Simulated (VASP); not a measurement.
Level of theory: AM05 GGA, VASP's PBE PAW potentials (set 64) (plane waves; VASP 6.6.1).

Input for VASP

### KPOINTS
```
k-points along high-symmetry lines
10
Line-mode
Reciprocal
  0.000000   0.000000   0.000000 ! GAMMA
 -0.000000   0.500000   0.000000 ! M

 -0.000000   0.500000   0.000000 ! M
 -0.333333   0.666667   0.000000 ! K

 -0.333333   0.666667   0.000000 ! K
  0.000000   0.000000   0.000000 ! GAMMA

  0.000000   0.000000   0.000000 ! GAMMA
  0.000000   0.000000   0.500000 ! A

  0.000000   0.000000   0.500000 ! A
 -0.000000   0.500000   0.500000 ! L

 -0.000000   0.500000   0.500000 ! L
 -0.333333   0.666667   0.500000 ! H

 -0.333333   0.666667   0.500000 ! H
  0.000000   0.000000   0.500000 ! A

 -0.000000   0.500000   0.500000 ! L
 -0.000000   0.500000   0.000000 ! M

 -0.333333   0.666667   0.500000 ! H
 -0.333333   0.666667   0.000000 ! K
```

### INCAR
```
SYSTEM = MnSb
PREC = Accurate
ENCUT = 520
EDIFF = 1E-7
NELM = 100
ALGO = Normal
LREAL = .FALSE.
LASPH = .TRUE.
ISMEAR = 0
SIGMA = 0.05
GGA = AM
LMAXMIX = 4
ISPIN = 2
MAGMOM = 2.8 2.8 -0.1 -0.1
LORBIT = 11
LWAVE = .FALSE.
LCHARG = .FALSE.
ICHARG = 11
```

**POSCAR**
```
MnSb
1
    1.9860758626    -3.4399843748    -0.0000000000
    1.9860758626     3.4399843748    -0.0000000000
    0.0000000000     0.0000000000     5.4458376833
Mn Sb
2 2
Direct
  1.0000000000   1.0000000000   0.5000000000
  1.0000000000   1.0000000000   1.0000000000
  0.3333330000   0.6666670000   0.2500000000
  0.6666670000   0.3333330000   0.7500000000
```

POTCAR, in this order: Mn_pv Sb (PBE.64 set). Program: vasp_std. Read from the step before: CHGCAR.

The run wrote:

OUTCAR:
```
 ion  position               nearest neighbor table
   1  0.000  0.000  0.500-   3 2.67   4 2.67   4 2.67   3 2.67   4 2.67   3 2.67   2 2.72   2 2.72
  LATTYP: Found a hexagonal cell.
 ALAT       =     3.9721517885
 C/A-ratio  =     1.3710044261
 Subroutine PRICEL returns:
 Original cell was already a primitive cell.
 Subroutine GETGRP returns: Found 24 space group operations
The static configuration has the point symmetry D_3d.
 The point group associated with its full space group is D_6h.
The dynamic configuration has the point symmetry D_3d.
The overall configuration has the point symmetry D_3d.
 Subroutine INISYM returns: Found 24 space group operations
   k-points           NKPTS =     90   k-points in BZ     NKDIM =     90   number of bands    NBANDS=     25
   number of dos      NEDOS =    301   number of ions     NIONS =      4
   total plane-waves  NPLWV =  37800
   dimension x,y,z NGX =    30 NGY =   30 NGZ =   42
   dimension x,y,z NGXF=    60 NGYF=   60 NGZF=   84
   ions per type =               2   2
   PREC   = accura    normal or accurate (medium, high low for compatibility)
   ISTART =      0    job   : 0-new  1-cont  2-samecut
   ICHARG =     11    charge: 1-file 2-atom 10-const
   ISPIN  =      2    spin polarized calculation?
   LNONCOLLINEAR =      F non collinear calculations
   LSORBIT =      F    spin-orbit coupling
...
```

OSZICAR:
```
       N       E                     dE             d eps       ncg     rms          rms(c)
DAV:   1     0.311734798877E+03    0.31173E+03   -0.19530E+04 10104   0.147E+03
DAV:   2    -0.118344004135E+02   -0.32357E+03   -0.31372E+03  9397   0.403E+02
DAV:   3    -0.266172913633E+02   -0.14783E+02   -0.14298E+02 10708   0.964E+01
DAV:   4    -0.269178900774E+02   -0.30060E+00   -0.29966E+00  9848   0.133E+01
DAV:   5    -0.269251335846E+02   -0.72435E-02   -0.72431E-02 10259   0.229E+00
DAV:   6    -0.269254940019E+02   -0.36042E-03   -0.36042E-03 10473   0.457E-01
DAV:   7    -0.269255076537E+02   -0.13652E-04   -0.13653E-04 11037   0.728E-02
DAV:   8    -0.269255078176E+02   -0.16396E-06   -0.16398E-06 10440   0.826E-03
DAV:   9    -0.269255078206E+02   -0.29995E-08   -0.22959E-08  6173   0.121E-03
   1 F= -.26925508E+02 E0= -.26921218E+02  d E =-.857987E-02  mag=     5.6273
```

**OUTCAR**
```



 magnetization (x)

# of ion       s       p       d       tot
------------------------------------------
    1        0.026   0.022   2.679   2.727
    2        0.026   0.022   2.679   2.727
    3        0.003  -0.104   0.004  -0.097
    4        0.003  -0.104   0.004  -0.097
--------------------------------------------------
tot          0.059  -0.166   5.366   5.259
```
(Selected blocks of OUTCAR.)

### OUTCAR
```
 val. band max:        9.3431226241   @ k =  -0.0741   0.1481   0.0000

 cond. band min:       9.3528291655   @ k =  -0.0370   0.0741   0.5000



 spin component 1

 k-point     1 :       0.0000    0.0000    0.0000
  band No.  band energies     occupation
      1     -40.0500      1.00000
      2     -40.0500      1.00000
      3     -40.0340      1.00000
      4     -40.0340      1.00000
      5     -39.8329      1.00000
      6     -39.6745      1.00000
      7      -3.2444      1.00000
      8       0.5534      1.00000
      9       3.0113      1.00000
     10       5.0961      1.00000
     11       5.0961      1.00000
     12       5.9861      1.00000
     13       6.4485      1.00000
     14       6.4485      1.00000
     15       6.8628      1.00000
     16       6.8628      1.00000
     17       7.8619      1.00000
     18       7.8619      1.00000
     19       9.5213      0.00000
     20       9.9495      0.00000
     21       9.9496      0.00000
     22      12.1990      0.00000
     23      12.1991      0.00000
     24      12.4585      0.00000
     25      12.5307      0.00000

 k-point     2 :       0.0000    0.0556    0.0000
  band No.  band energies     occupation
      1     -40.0501      1.00000
      2     -40.0500      1.00000
      3     -40.0341      1.00000
      4     -40.0340      1.00000
      5     -39.8328      1.00000
      6     -39.6745      1.00000
      7      -3.2066      1.00000
      8       0.5503      1.00000
      9       3.0547      1.00000
     10       5.0954      1.00000
     11       5.1081      1.00000
     12       5.9765      1.00000
     13       6.4202      1.00000
     14       6.4310      1.00000
     15       6.8334      1.00000
     16       6.8731      1.00000
     17       7.8552      1.00000
     18       7.8618      1.00000
     19       9.5076      0.00000
     20       9.6659      0.00000
     21       9.8325      0.00000
     22      11.7483      0.00000
...
```

The density is held fixed in this step, so its total energy and stress have no physical meaning. This ferromagnetic state is a metal: the "val. band max" and "cond. band min" lines give only the levels next to the Fermi level on this path, not the edges of a gap. The site moments are summed over the path's k-points too, so they are only rough. Unless said otherwise, spin-orbit coupling is left out, though it shifts the bands of the heavy elements here.

The compound is MnSb in the NiAs type structure. It was relaxed first, which changed the volume by -13 %.
